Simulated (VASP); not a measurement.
Computed with PBE GGA, VASP's PBE PAW potentials (set 64) (plane waves; VASP).

Input for VASP

### KPOINTS
```
kpoints
0
Gamma
  9 9 1
0 0 0
```

**INCAR**
```
SYSTEM = Y(001) slab
PREC = Normal; ENCUT = 400; LREAL = .FALSE.
LASPH = .TRUE.
EDIFF = 1E-5; NELM = 100; NELMIN = 4
ALGO = Normal; LMAXMIX = 4
ISMEAR = 1; SIGMA = 0.1
GGA = PE
IBRION = 2; NSW = 50; ISIF = 2
EDIFFG = -0.03
LWAVE = .TRUE.; LCHARG = .FALSE.
DIPOL = 0.5 0.5 0.5
LDIPOL = .TRUE.; IDIPOL = 3
```

POSCAR:
```
Y(001) slab
1
    3.6569275299     0.0000000000     0.0000000000
   -1.8284637649     3.1669924174     0.0000000000
    0.0000000000     0.0000000000    26.0620208659
Y
4
Direct
  0.6666670000   0.3333330000   0.4458620000
  0.3333330000   0.6666670000   0.3375850000
  0.6666670000   0.3333330000   0.6624150000
  0.3333330000   0.6666670000   0.5541380000
```

POTCAR, in this order: Y_sv (PBE.64 set). Program: vasp_std.

What VASP printed:

### OSZICAR
```
       N       E                     dE             d eps       ncg     rms          rms(c)
DAV:   1     0.177552669832E+03    0.17755E+03   -0.20133E+04   872   0.119E+03
DAV:   2     0.449598437195E+00   -0.17710E+03   -0.17443E+03   728   0.284E+02
DAV:   3    -0.243172996838E+02   -0.24767E+02   -0.24333E+02  1048   0.523E+01
DAV:   4    -0.268834016017E+02   -0.25661E+01   -0.25487E+01  1016   0.206E+01
DAV:   5    -0.270279387172E+02   -0.14454E+00   -0.14347E+00   950   0.406E+00    0.513E+01
DAV:   6    -0.277287650228E+02   -0.70083E+00   -0.54484E+01   888   0.190E+01    0.318E+01
DAV:   7    -0.303515326622E+02   -0.26228E+01   -0.14074E+02   840   0.190E+01    0.358E+01
DAV:   8    -0.245634694735E+02    0.57881E+01   -0.27048E+01   838   0.121E+01    0.150E+01
DAV:   9    -0.244013605759E+02    0.16211E+00   -0.28088E+00   912   0.427E+00    0.763E+00
DAV:  10    -0.244046379232E+02   -0.32773E-02   -0.15954E-01   902   0.111E+00    0.733E+00
DAV:  11    -0.244049752708E+02   -0.33735E-03   -0.14234E-02   952   0.376E-01    0.695E+00
DAV:  12    -0.243249040823E+02    0.80071E-01   -0.25997E-01   814   0.273E+00    0.345E+00
DAV:  13    -0.242776858639E+02    0.47218E-01   -0.18377E-01   960   0.110E+00    0.171E+00
DAV:  14    -0.242793809240E+02   -0.16951E-02   -0.10475E-02   808   0.383E-01    0.211E+00
DAV:  15    -0.242787558765E+02    0.62505E-03   -0.10393E-03   968   0.116E-01    0.202E+00
DAV:  16    -0.242794883125E+02   -0.73244E-03   -0.58217E-02   856   0.109E+00    0.183E+00
DAV:  17    -0.242786881275E+02    0.80019E-03   -0.60026E-03   846   0.289E-01    0.146E+00
DAV:  18    -0.242781126329E+02    0.57549E-03   -0.38886E-04   784   0.689E-02    0.126E+00
DAV:  19    -0.242770011208E+02    0.11115E-02   -0.13920E-03   860   0.120E-01    0.809E-01
DAV:  20    -0.242763575563E+02    0.64356E-03   -0.24792E-03   960   0.243E-01    0.253E-01
DAV:  21    -0.242764637973E+02   -0.10624E-03   -0.12618E-03   872   0.133E-01    0.305E-01
DAV:  22    -0.242765538195E+02   -0.90022E-04   -0.99604E-05   710   0.544E-02    0.302E-01
DAV:  23    -0.242766182490E+02   -0.64430E-04   -0.41686E-05   584   0.335E-02    0.285E-01
DAV:  24    -0.242765526041E+02    0.65645E-04   -0.32781E-04   664   0.380E-02    0.712E-02
DAV:  25    -0.242765612028E+02   -0.85987E-05   -0.19185E-05   568   0.162E-02
   1 F= -.24276561E+02 E0= -.24276742E+02  d E =-.242766E+02
       N       E                     dE             d eps       ncg     rms          rms(c)
DAV:   1    -0.242779561580E+02   -0.14036E-02   -0.47045E-01   624   0.478E+00    0.410E-01
DAV:   2    -0.242809225588E+02   -0.29664E-02   -0.30563E-02   864   0.839E-01    0.688E-01
DAV:   3    -0.242798423535E+02    0.10802E-02   -0.10991E-02  1000   0.267E-01    0.297E-01
DAV:   4    -0.242796889657E+02    0.15339E-03   -0.75608E-04   822   0.148E-01    0.103E-01
DAV:   5    -0.242796731829E+02    0.15783E-04   -0.22220E-04   840   0.545E-02    0.365E-02
DAV:   6    -0.242796782201E+02   -0.50372E-05   -0.24797E-05   524   0.318E-02
   2 F= -.24279678E+02 E0= -.24279845E+02  d E =-.311702E-02
       N       E                     dE             d eps       ncg     rms          rms(c)
DAV:   1    -0.242736223756E+02    0.60508E-02   -0.24694E+00   624   0.109E+01    0.957E-01
DAV:   2    -0.242895573360E+02   -0.15935E-01   -0.16303E-01   864   0.194E+00    0.159E+00
DAV:   3    -0.242833254135E+02    0.62319E-02   -0.57911E-02  1000   0.642E-01    0.621E-01
DAV:   4    -0.242826141930E+02    0.71122E-03   -0.38169E-03   812   0.336E-01    0.187E-01
DAV:   5    -0.242825655035E+02    0.48690E-04   -0.10361E-03   856   0.121E-01    0.778E-02
DAV:   6    -0.242825647943E+02    0.70916E-06   -0.14607E-04   768   0.739E-02    0.292E-02
DAV:   7    -0.242825649668E+02   -0.17250E-06   -0.30389E-05   614   0.327E-02
   3 F= -.24282565E+02 E0= -.24282682E+02  d E =-.600376E-02
```

File OUTCAR:
```
------------------------ aborting loop because EDIFF is reached ----------------------------------------
  FORCE on cell =-STRESS in cart. coord.  units (eV):
  Direction    XX          YY          ZZ          XY          YZ          ZX
  --------------------------------------------------------------------------------------
  Total       -1.3469849     -1.3469851     -0.2128520     -0.0000000      0.0000000     -0.0000000
  in kB       -7.1499307     -7.1499320     -1.1298398     -0.0000000      0.0000000     -0.0000000
  external PRESSURE =      -5.1432342 kB  Pullay stress =       0.0000000 kB
  volume of cell :      301.84
      direct lattice vectors                 reciprocal lattice vectors
     3.656927530  0.000000000  0.000000000     0.273453601  0.157878496  0.000000000
    -1.828463765  3.166992417  0.000000000     0.000000000  0.315756992  0.000000000
     0.000000000  0.000000000 26.062020866     0.000000000  0.000000000  0.038370010
 POSITION                                       TOTAL-FORCE (eV/Angst)
 -----------------------------------------------------------------------------------
      1.82847      1.05566     11.59401        -0.000000      0.000000      0.010462
     -0.00000      2.11133      8.81460        -0.000000      0.000000      0.015944
      1.82847      1.05566     17.24742         0.000000     -0.000000     -0.015944
     -0.00000      2.11133     14.46801         0.000000      0.000000     -0.010462
 -----------------------------------------------------------------------------------
    total drift:                                0.000000      0.000000      0.000000
  FREE ENERGIE OF THE ION-ELECTRON SYSTEM (eV)
  ---------------------------------------------------
  free  energy   TOTEN  =       -24.2825649668 eV

  energy  without entropy=      -24.2829168065  energy(sigma->0) =      -24.28268225

 reached required accuracy - stopping structural energy minimisation
```
(Selected blocks of OUTCAR.)

**CONTCAR**
```
Y(001) slab
   1.00000000000000
     3.6569275298999999    0.0000000000000000    0.0000000000000000
    -1.8284637649000000    3.1669924173999999    0.0000000000000000
     0.0000000000000000    0.0000000000000000   26.0620208658999992
  Y
     4
Direct
     0.6666669999999968    0.3333330000000032    0.4448622420643991
     0.3333330000000032    0.6666669999999968    0.3382162984040691
     0.6666669999999968    0.3333330000000032    0.6617837015959309
     0.3333330000000032    0.6666669999999968    0.5551377579356008
```

The cell is a thin slab with vacuum, built from Y (hcp): (001) face.
